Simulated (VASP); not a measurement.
Output of a VASP run:

OSZICAR:
```
       N       E                     dE             d eps       ncg     rms          rms(c)
DAV:   1     0.103684186783E+03    0.10368E+03   -0.82006E+03  1254   0.115E+03
DAV:   2    -0.858612960873E+00   -0.10454E+03   -0.98567E+02  1382   0.270E+02
DAV:   3    -0.509824068419E+01   -0.42396E+01   -0.42243E+01  1462   0.555E+01
DAV:   4    -0.512140372210E+01   -0.23163E-01   -0.23160E-01  1312   0.415E+00
DAV:   5    -0.512153217109E+01   -0.12845E-03   -0.12845E-03  1442   0.294E-01    0.770E+00
DAV:   6    -0.482494761617E+01    0.29658E+00   -0.63667E-01  1639   0.125E+01    0.600E+00
DAV:   7    -0.481304751016E+01    0.11900E-01   -0.12988E-01  1292   0.302E+00    0.271E+00
DAV:   8    -0.481070369846E+01    0.23438E-02   -0.17000E-02  1297   0.190E+00    0.212E-01
DAV:   9    -0.481039631374E+01    0.30738E-03   -0.21785E-03  1402   0.753E-01    0.681E-02
DAV:  10    -0.481038706819E+01    0.92456E-05   -0.16090E-04  1322   0.165E-01    0.302E-02
DAV:  11    -0.481039402693E+01   -0.69587E-05   -0.46424E-05  1307   0.884E-02    0.214E-02
DAV:  12    -0.481039235141E+01    0.16755E-05   -0.84503E-06  1303   0.428E-02    0.631E-03
DAV:  13    -0.481039238562E+01   -0.34210E-07   -0.72416E-07  1282   0.621E-03
   1 F= -.30014537E+01 E0= -.30015221E+01  d E =-.300145E+01
       N       E                     dE             d eps       ncg     rms          rms(c)
DAV:   1    -0.767305614054E+01   -0.28627E+01   -0.57541E+01  1322   0.962E+01    0.111E+01
DAV:   2    -0.483370923684E+01    0.28393E+01   -0.81136E+00  1307   0.443E+01    0.301E+00
DAV:   3    -0.463995396056E+01    0.19376E+00   -0.70946E-01  1257   0.770E+00    0.267E+00
DAV:   4    -0.462175415215E+01    0.18200E-01   -0.38582E-02  1297   0.173E+00    0.114E+00
DAV:   5    -0.461958711450E+01    0.21670E-02   -0.39654E-03  1467   0.857E-01    0.595E-01
DAV:   6    -0.461973422659E+01   -0.14711E-03   -0.18784E-03  1347   0.450E-01    0.659E-02
DAV:   7    -0.461975375016E+01   -0.19524E-04   -0.16329E-04  1482   0.171E-01    0.397E-02
DAV:   8    -0.461976049575E+01   -0.67456E-05   -0.16233E-05  1342   0.289E-02    0.807E-03
DAV:   9    -0.461976040913E+01    0.86624E-07   -0.25504E-06  1617   0.215E-02    0.336E-03
DAV:  10    -0.461976067654E+01   -0.26741E-06   -0.63480E-07  1317   0.736E-03    0.101E-03
DAV:  11    -0.461976072756E+01   -0.51018E-07   -0.55031E-08   981   0.330E-03
   2 F= -.30358954E+01 E0= -.30359639E+01  d E =-.344418E-01
       N       E                     dE             d eps       ncg     rms          rms(c)
DAV:   1    -0.520755356128E+01   -0.58779E+00   -0.95616E+00  1262   0.417E+01    0.587E+00
DAV:   2    -0.480229124195E+01    0.40526E+00   -0.93114E-01  1262   0.154E+01    0.235E+00
DAV:   3    -0.475514733476E+01    0.47144E-01   -0.11478E-01  1287   0.393E+00    0.224E+00
DAV:   4    -0.474790934432E+01    0.72380E-02   -0.12210E-02  1277   0.897E-01    0.371E-01
DAV:   5    -0.474724002048E+01    0.66932E-03   -0.20099E-03  1427   0.711E-01    0.937E-02
DAV:   6    -0.474726232716E+01   -0.22307E-04   -0.33095E-04  1272   0.166E-01    0.288E-02
DAV:   7    -0.474727161416E+01   -0.92870E-05   -0.16289E-05  1457   0.383E-02    0.208E-02
DAV:   8    -0.474727281067E+01   -0.11965E-05   -0.84486E-07  1312   0.680E-03    0.216E-03
DAV:   9    -0.474727294547E+01   -0.13480E-06   -0.24235E-07  1296   0.642E-03    0.123E-03
DAV:  10    -0.474727293255E+01    0.12916E-07   -0.63818E-08   846   0.280E-03
   3 F= -.30746589E+01 E0= -.30747323E+01  d E =-.732052E-01
```

File OUTCAR:
```
------------------------ aborting loop because EDIFF is reached ----------------------------------------
  FORCE on cell =-STRESS in cart. coord.  units (eV):
  Direction    XX          YY          ZZ          XY          YZ          ZX
  --------------------------------------------------------------------------------------
  Total        1.6618036      1.6618036      1.6618036      0.0000000      0.0000000     -0.0000000
  in kB       49.6768393     49.6768393     49.6768393      0.0000000      0.0000000     -0.0000000
  external PRESSURE =      -0.3231607 kB  Pullay stress =      50.0000000 kB
  volume of cell :       53.60
      direct lattice vectors                 reciprocal lattice vectors
     0.000000000  2.992508847  2.992508847    -0.167083884  0.167083884  0.167083884
     2.992508847  0.000000000  2.992508847     0.167083884 -0.167083884  0.167083884
     2.992508847  2.992508847  0.000000000     0.167083884  0.167083884 -0.167083884
  FREE ENERGIE OF THE ION-ELECTRON SYSTEM (eV)
  ---------------------------------------------------
  free  energy   TOTEN  =        -4.7472729326 eV

  energy  without entropy=       -4.7474932924  energy(sigma->0) =       -4.74734639
  enthalpy is  TOTEN    =        -3.0746588592 eV   P V=        1.6726140734

 reached required accuracy - stopping structural energy minimisation
```
(Selected blocks of OUTCAR.)

**POSCAR**
```
HgSe
1
    0.0000000000     3.0716953941     3.0716953941
    3.0716953941     0.0000000000     3.0716953941
    3.0716953941     3.0716953941     0.0000000000
Hg Se
1 1
Direct
  0.0000000000   0.0000000000   0.0000000000
  0.2500000000   0.2500000000   0.2500000000
```

Question: Write an INCAR and KPOINTS that could have produced this output.

Answer: One answer among several that fit: the input of the run itself, PBEsol GGA, plane waves, VASP's PBE PAW potentials (set 64).

### KPOINTS
```
Regular mesh
0
G
  10 10 10
```

**INCAR**
```
PSTRESS = 50   ! kbar
LREAL = .FALSE.   ! projection in real space or not
ALGO = Normal
PREC = Accurate
NSW = 40   ! most ionic steps
ISMEAR = 1
SIGMA = 0.1
LASPH = .TRUE.
EDIFFG = -0.01
GGA = PS
SYSTEM = HgSe
LMAXMIX = 6   ! l cut-off of mixed one-centre charges
LWAVE = .FALSE.
ISIF = 3   ! ions, shape and volume
EDIFF = 1E-7   ! SCF stop (eV)
IBRION = 2   ! conjugate gradients
LCHARG = .FALSE.
NELM = 100   ! most electronic steps
ENCUT = 480   ! plane-wave cut-off (eV)
```

POTCAR, in this order: Hg Se (PBE.64 set). Program: vasp_std.

Energy and stress use the plane-wave basis of the starting cell.

The compound is HgSe in the zinc blende structure. This run relaxes it under an external pressure of 5 GPa. Symmetry was kept, so distortions that lower it aren't found.
